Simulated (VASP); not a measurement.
Calculation: LDA (Ceperley-Alder, Perdew-Zunger), VASP's LDA PAW potentials (set 64) (plane waves; VASP).

VASP input:

### POSCAR
```
Cu3Au
1
    3.6748065092     0.0000000000    -0.0000000000
    0.0000000000     3.6748065092     0.0000000000
   -0.0000000000     0.0000000000     3.6748065092
Cu Au
3 1
Direct
  0.0000000000   0.5000000000   0.5000000000
  0.5000000000   0.0000000000   0.5000000000
  0.5000000000   0.5000000000   0.0000000000
  0.0000000000   0.0000000000   0.0000000000
```

INCAR:
```
SYSTEM = Cu3Au
PREC = Accurate
ENCUT = 400
EDIFF = 1E-7
NELM = 100
ALGO = Normal
LREAL = .FALSE.
LASPH = .TRUE.
ISMEAR = 0
SIGMA = 0.05
LMAXMIX = 6
LWAVE = .FALSE.
LCHARG = .FALSE.
LORBIT = 11
ICHARG = 11
```

### KPOINTS
```
k-points along high-symmetry lines
15
Line-mode
Reciprocal
  0.000000   0.000000   0.000000 ! GAMMA
  0.000000   0.500000   0.000000 ! X

  0.000000   0.500000   0.000000 ! X
  0.500000   0.500000   0.000000 ! M

  0.500000   0.500000   0.000000 ! M
  0.000000   0.000000   0.000000 ! GAMMA

  0.000000   0.000000   0.000000 ! GAMMA
  0.500000   0.500000   0.500000 ! R

  0.500000   0.500000   0.500000 ! R
  0.000000   0.500000   0.000000 ! X

  0.500000   0.500000   0.500000 ! R
  0.500000   0.500000   0.000000 ! M
```

POTCAR, in this order: Cu Au (LDA.64 set). Program: vasp_std. Read from the step before: CHGCAR.

Output

### OUTCAR
```
 ion  position               nearest neighbor table
   1  0.000  0.500  0.500-   2 2.60   3 2.60   4 2.60   3 2.60   4 2.60   2 2.60   4 2.60   4 2.60
                             2 2.60   3 2.60   3 2.60   2 2.60
   2  0.500  0.000  0.500-   1 2.60   3 2.60   4 2.60   3 2.60   4 2.60   1 2.60   3 2.60   3 2.60
                             1 2.60   4 2.60   4 2.60   1 2.60
   3  0.500  0.500  0.000-   1 2.60   2 2.60   4 2.60   1 2.60   2 2.60   2 2.60   4 2.60   2 2.60
                             1 2.60   4 2.60   1 2.60   4 2.60
   4  0.000  0.000  0.000-   1 2.60   2 2.60   3 2.60   1 2.60   2 2.60   1 2.60   3 2.60   1 2.60
                             2 2.60   3 2.60   2 2.60   3 2.60
  LATTYP: Found a simple cubic cell.
 ALAT       =     3.6748065092
 Subroutine PRICEL returns:
 Original cell was already a primitive cell.
 Subroutine GETGRP returns: Found 48 space group operations
The static configuration has the point symmetry O_h .
The dynamic configuration has the point symmetry O_h .
 Subroutine INISYM returns: Found 48 space group operations
   k-points           NKPTS =     90   k-points in BZ     NKDIM =     90   number of bands    NBANDS=     26
   number of dos      NEDOS =    301   number of ions     NIONS =      4
   total plane-waves  NPLWV =  13824
   dimension x,y,z NGX =    24 NGY =   24 NGZ =   24
   dimension x,y,z NGXF=    48 NGYF=   48 NGZF=   48
   ions per type =               3   1
   PREC   = accura    normal or accurate (medium, high low for compatibility)
   ISTART =      0    job   : 0-new  1-cont  2-samecut
...
```

File OSZICAR:
```
       N       E                     dE             d eps       ncg     rms          rms(c)
DAV:   1     0.325400540495E+03    0.32540E+03   -0.17757E+04  4904   0.238E+03
DAV:   2     0.125376048233E+02   -0.31286E+03   -0.30395E+03  4714   0.416E+02
DAV:   3    -0.160159796938E+02   -0.28554E+02   -0.27554E+02  5444   0.166E+02
DAV:   4    -0.167814242868E+02   -0.76544E+00   -0.76297E+00  6098   0.303E+01
DAV:   5    -0.167963817028E+02   -0.14957E-01   -0.14954E-01  6838   0.320E+00
DAV:   6    -0.167966441784E+02   -0.26248E-03   -0.26246E-03  6810   0.432E-01
DAV:   7    -0.167966513927E+02   -0.72144E-05   -0.72147E-05  6876   0.569E-02
DAV:   8    -0.167966516050E+02   -0.21231E-06   -0.21258E-06  4652   0.848E-03
DAV:   9    -0.167966516080E+02   -0.29086E-08   -0.29055E-08  3014   0.178E-03
   1 F= -.16796652E+02 E0= -.16795186E+02  d E =-.293054E-02
```

### OUTCAR
```
 val. band max:        8.4737712997   @ k =   0.5000   0.5000   0.1786

 cond. band min:       8.4877617630   @ k =   0.5000   0.5000   0.1429



 k-point     1 :       0.0000    0.0000    0.0000
  band No.  band energies     occupation
      1      -1.2815      2.00000
      2       2.0275      2.00000
      3       2.0275      2.00000
      4       2.9102      2.00000
      5       2.9102      2.00000
      6       2.9102      2.00000
      7       3.9520      2.00000
      8       5.5216      2.00000
      9       5.5216      2.00000
     10       5.5216      2.00000
     11       6.4789      2.00000
     12       6.4789      2.00000
     13       7.1069      2.00000
     14       7.1805      2.00000
     15       7.1805      2.00000
     16       7.2629      2.00000
     17       7.2629      2.00000
     18       7.2629      2.00000
     19       7.4583      2.00000
     20       7.4583      2.00000
     21       7.4583      2.00000
     22      10.0539      0.00000
     23      10.0539      0.00000
     24      10.0539      0.00000
     25      15.2819      0.00000
     26      16.9013      0.00000

 k-point     2 :       0.0000    0.0357    0.0000
  band No.  band energies     occupation
      1      -1.2653      2.00000
      2       2.0339      2.00000
      3       2.0360      2.00000
      4       2.9137      2.00000
      5       2.9145      2.00000
      6       2.9145      2.00000
      7       3.9563      2.00000
      8       5.5165      2.00000
      9       5.5247      2.00000
     10       5.5247      2.00000
     11       6.4730      2.00000
     12       6.4808      2.00000
     13       7.1026      2.00000
     14       7.1730      2.00000
     15       7.1757      2.00000
     16       7.2437      2.00000
     17       7.2437      2.00000
     18       7.2629      2.00000
     19       7.4265      2.00000
     20       7.4265      2.00000
     21       7.4582      2.00000
     22       9.9550      0.00000
     23      10.1115      0.00000
...
```

The density is held fixed in this step, so its total energy and stress have no physical meaning. Unless said otherwise, spin-orbit coupling is left out, though it shifts the bands of the heavy elements here.

The compound is Cu3Au in the L1_2 structure. It was relaxed first, which changed the volume by -6 %.
